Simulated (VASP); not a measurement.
# MgB9N9 in VASP: further runs, part 2 of 2

VASP 6.6.1.

## Step 4: Single point, PBE

The input, INCAR:

```
SYSTEM = MgB9N9
ALGO     = Fast           ! electronic algorithm
EDIFF    = 1E-6           ! SCF threshold, eV
ENCUT    = 520            ! plane-wave cutoff, eV
GGA      = PE             ! functional
ISIF     = 2              ! what is computed and relaxed
ISMEAR   = -1             ! smearing method
LASPH    = .True.         ! aspherical terms in the spheres
LCHARG   = .False.        ! write CHGCAR
LREAL    = Auto         
LWAVE    = .False.        ! write WAVECAR
NBANDS   = 52             ! bands
NELM     = 100            ! most SCF steps
PREC     = Accurate       ! precision mode
SIGMA    = 0.02           ! smearing width, eV
```

The input, KPOINTS:

```
k-points
0
Gamma
  2 2 1
  0 0 0
```

The input, POSCAR:

```
MgB9N9
1.0
    7.5300000000      0.0000000000      0.0000000000
   -3.7650000000      6.5211710000      0.0000000000
    0.0000000000      0.0000000000     13.0000000000
B N Mg
9 9 1
Direct
    0.0213635115      0.0268970098      0.0734307692
    0.0170069203      0.3770948500      0.0718076923
    0.0083346095      0.6992455803      0.0670307692
    0.3525893893      0.0214071982      0.0768846154
    0.3548643412      0.3636463451      0.0685923077
    0.3400957758      0.6978807947      0.0702000000
    0.6836090261      0.0189843205      0.0824769231
    0.6681680666      0.3623122289      0.0717076923
    0.6743657041      0.7029412356      0.0644153846
    0.2431767142      0.1289032292      0.0809923077
    0.2419222669      0.4810025684      0.0613769231
    0.2257552354      0.7918823168      0.0716923077
    0.5738611145      0.1439772090      0.0733615385
    0.5605783605      0.4808645564      0.0789846154
    0.5725984412      0.8148383166      0.0696615385
    0.8836995318      0.1531626758      0.0769307692
    0.8959820506      0.4813399311      0.0670692308
    0.8962620707      0.8226436632      0.0517538462
    0.3823420428      0.4145114428      0.3501000000
```

Started as:

```
$ cat potpaw_PBE.64/B/POTCAR potpaw_PBE.64/N/POTCAR potpaw_PBE.64/Mg/POTCAR > POTCAR
$ mpirun -np 1 vasp_std > vasp.out
```

It took 5.4 min on 1 thread of Intel Xeon Platinum 8488C (Sapphire Rapids), shared host; peak memory 0.64 GiB.

The run converged. Its results:

```
Free energy            : -155.1577 eV
Largest force          : 9.228 eV/Å
Band gap on the k mesh : 2.85 eV, direct
```

Forces on the atoms (eV/Å):
```
B   -2.784  3.384 -0.273
B   -1.173 -1.607 -0.519
B   -1.579  0.141 -0.978
B   -0.027 -0.179 -0.286
B   -3.925 -1.916  0.914
B    3.509 -0.821 -0.450
B   -4.508  4.525 -1.205
B    1.723  0.807  0.380
B    1.006 -0.234  0.177
N   -2.494  2.625 -0.651
N   -0.508 -2.472  0.483
N   -1.338  4.153  0.485
N   -1.094 -2.018  0.665
N    3.899  0.574 -0.994
N   -2.359 -3.873  0.312
N    9.172  0.930  0.423
N   -0.123 -0.229  0.373
N    2.610 -3.789  1.087
Mg  -0.008  0.001  0.054
```

Levels at points of the mesh, in eV from the valence-band top:
```csv
k point,band 33,band 34,band 35,band 36,band 37,band 38,band 39,band 40,band 41,band 42
"(0.00, 0.00, 0.00)",-2.82,-1.75,-1.34,-1.30,-0.09,3.18,3.29,3.36,3.65,3.66
"(0.50, 0.00, 0.00)",-2.48,-2.35,-2.10,-1.85,0.00,2.85,3.22,3.45,3.51,3.83
"(0.00, 0.50, 0.00)",-2.37,-2.30,-2.13,-1.86,0.00,2.85,3.17,3.47,3.50,3.75
"(0.50, 0.50, 0.00)",-2.52,-2.37,-2.10,-1.92,0.00,2.86,3.39,3.47,3.53,3.77
```

Caveat: the k mesh is coarse (spacing up to 0.48 Å⁻¹), so the values aren't converged.

## Step 5: Single point, PBE

The input, INCAR:

```
PREC = Accurate
ENCUT = 520
EDIFF = 1E-6
ISMEAR = -1
SIGMA = 0.02
LREAL = Auto
LASPH = True
NELM = 100
ALGO = Fast
ISIF = 2
LWAVE = False
LCHARG = True
GGA = PE
LELF = True
LVHAR = True
NBANDS = 52
```

The input, KPOINTS:

```
Automatic mesh
0
Gamma
  2 2 1
```

The input, POSCAR:

```
MgB9N9
1.0
    7.5300000000      0.0000000000      0.0000000000
   -3.7650000000      6.5211710000      0.0000000000
    0.0000000000      0.0000000000     13.0000000000
B N Mg
9 9 1
Direct
    0.0334843223      0.0712448730      0.0769000000
    0.0397335264      0.4049119399      0.0812230769
    0.0382405429      0.7349140208      0.0664000000
    0.3695918240      0.0702327849      0.0624230769
    0.3649042783      0.4136066973      0.0700384615
    0.3591364624      0.7446208664      0.0816769231
    0.6818491726      0.0542693943      0.0837384615
    0.7043083383      0.4043138878      0.0721230769
    0.7115550046      0.7460316560      0.0752615385
    0.2575123340      0.1845067397      0.0645461538
    0.2611695974      0.5243843475      0.0912153846
    0.2650047316      0.8549231419      0.0588769231
    0.5986420050      0.1702454973      0.0701076923
    0.6061946090      0.5201979828      0.0731230769
    0.5774989797      0.8304030058      0.0761461538
    0.9218762818      0.1675772649      0.0950846154
    0.9216872958      0.5002935822      0.0569461538
    0.9187330860      0.8305870219      0.0781846154
    0.4366929544      0.4479410216      0.3285692308
```

Started as:

```
$ cat potpaw_PBE.64/B/POTCAR potpaw_PBE.64/N/POTCAR potpaw_PBE.64/Mg/POTCAR > POTCAR
$ mpirun -np 1 vasp_std > vasp.out
```

Run time: 5 min. Hardware: 1 thread of Intel Xeon Platinum 8488C (Sapphire Rapids), shared host; peak memory 0.66 GiB.

The run converged. Its results:

```
Free energy            : -155.4923 eV
Largest force          : 7.641 eV/Å
Band gap on the k mesh : 2.67 eV, direct
```

Forces on the atoms (eV/Å):
```
B    1.867 -2.225  0.411
B   -0.450 -2.704  0.214
B    0.017 -1.747 -0.754
B    0.414  2.128  0.168
B    3.450 -0.800  1.150
B    3.947 -2.122 -0.851
B    6.428 -1.117  0.007
B    1.437 -2.095 -0.957
B   -2.007 -4.057  0.252
N    0.152  0.557 -0.171
N   -1.313 -1.414 -0.703
N   -3.429 -1.120  0.618
N   -6.704  3.666 -0.106
N   -4.195 -1.054 -0.286
N    0.280  3.308  0.635
N   -2.575  2.292 -0.767
N    0.677  3.101  1.335
N    1.987  5.413 -0.337
Mg   0.016 -0.009  0.142
```

Levels at points of the mesh, in eV from the valence-band top:
| k point | band 33 | band 34 | band 35 | band 36 | band 37 | band 38 | band 39 | band 40 | band 41 | band 42 |
| --- | --- | --- | --- | --- | --- | --- | --- | --- | --- | --- |
| (0.00, 0.00, 0.00) | -3.15 | -2.13 | -1.75 | -1.59 | -0.10 | 2.90 | 2.96 | 3.26 | 3.55 | 3.60 |
| (0.50, 0.00, 0.00) | -2.83 | -2.54 | -2.46 | -2.26 | 0.00 | 2.79 | 3.13 | 3.31 | 3.37 | 3.46 |
| (0.00, 0.50, 0.00) | -2.84 | -2.65 | -2.39 | -2.35 | 0.00 | 2.68 | 2.99 | 3.39 | 3.45 | 3.56 |
| (0.50, 0.50, 0.00) | -2.80 | -2.64 | -2.45 | -2.16 | 0.00 | 2.67 | 2.71 | 3.36 | 3.46 | 3.50 |

Caveat: the k mesh is coarse (spacing up to 0.48 Å⁻¹), so the values aren't converged.

## Step 6: Single point, PBE

The input, INCAR:

```
SYSTEM = MgB9N9
PREC = Accurate
ENCUT = 520
EDIFF = 1E-6
ISMEAR = -1
SIGMA = 0.02
LREAL = Auto
LASPH = .TRUE.
NELM = 100
ALGO = Fast
ISIF = 2
LWAVE = .FALSE.
LCHARG = .FALSE.
GGA = PE
NBANDS = 52
```

The input, KPOINTS:

```
Automatic mesh
0
G
  2 2 1
  0 0 0
```

The input, POSCAR:

```
MgB9N9
1.0
    7.5300000000      0.0000000000      0.0000000000
   -3.7650000000      6.5211710000      0.0000000000
    0.0000000000      0.0000000000     13.0000000000
B N Mg
9 9 1
Direct
   -0.0005703270     -0.0010746064      0.0696560976
   -0.0005227491      0.3322963263      0.0698825734
   -0.0005005840      0.6656338720      0.0698874312
    0.3328612532     -0.0010744537      0.0696546573
    0.3328571845      0.3323482732      0.0696083677
    0.3328589007      0.6656694613      0.0698484790
    0.6661588137     -0.0010465363      0.0700157907
    0.6661832408      0.3322960807      0.0698834980
    0.6661749969      0.6656686734      0.0698524388
    0.2217125239      0.1100596541      0.0695246194
    0.2217271969      0.4434230710      0.0697780214
    0.2217347828      0.7767517364      0.0698193333
    0.5550481695      0.1100712709      0.0698707891
    0.5550605795      0.4434228883      0.0697811480
    0.5550581529      0.7767516177      0.0698670348
    0.8883882391      0.1100714560      0.0698711643
    0.8883865319      0.4434082734      0.0698957264
    0.8883819078      0.7767516603      0.0698203820
    0.2867683860      0.2439698813      0.3727136476
```

Potentials or basis: VASP PAW PBE potentials, release 64 (B, N, Mg).

Started as:

```
$ cat potpaw_PBE.64/B/POTCAR potpaw_PBE.64/N/POTCAR potpaw_PBE.64/Mg/POTCAR > POTCAR
$ mpirun -np 1 vasp_std > vasp.out
```

It took 4 min on 1 thread of Intel Xeon Platinum 8488C (Sapphire Rapids), shared host; peak memory 0.65 GiB.

Results (log left out):

```
Free energy            : -158.4397 eV
Largest force          : 0.025 eV/Å
Band gap on the k mesh : 2.92 eV, direct
```

Forces on the atoms (eV/Å):
```
B    0.003  0.003  0.012
B   -0.002  0.001 -0.002
B    0.000 -0.001 -0.006
B   -0.001  0.003  0.014
B    0.002 -0.003  0.025
B   -0.001 -0.002  0.001
B   -0.002  0.002 -0.018
B   -0.001  0.000 -0.001
B    0.001 -0.002  0.000
N    0.000  0.001 -0.023
N   -0.002  0.000 -0.010
N   -0.001 -0.003 -0.002
N    0.001  0.001  0.003
N    0.001 -0.001 -0.010
N    0.000 -0.001  0.006
N   -0.001  0.002  0.002
N    0.000  0.000  0.006
N    0.002 -0.003 -0.003
Mg   0.000  0.001  0.007
```

Levels at points of the mesh, in eV from the valence-band top:
```csv
k point,band 33,band 34,band 35,band 36,band 37,band 38,band 39,band 40,band 41,band 42
"(0.00, 0.00, 0.00)",-2.54,-2.54,-1.20,-1.19,-0.09,3.19,3.46,3.47,3.70,3.71
"(0.50, 0.00, 0.00)",-2.26,-2.26,-2.25,-2.10,0.00,2.92,3.42,3.53,3.60,4.26
"(0.00, 0.50, 0.00)",-2.26,-2.26,-2.26,-2.10,0.00,2.92,3.41,3.53,3.61,4.25
"(0.50, 0.50, 0.00)",-2.26,-2.26,-2.25,-2.10,0.00,2.92,3.42,3.53,3.60,4.26
```

Caveat: the k mesh is coarse (spacing up to 0.48 Å⁻¹), so the values aren't converged.
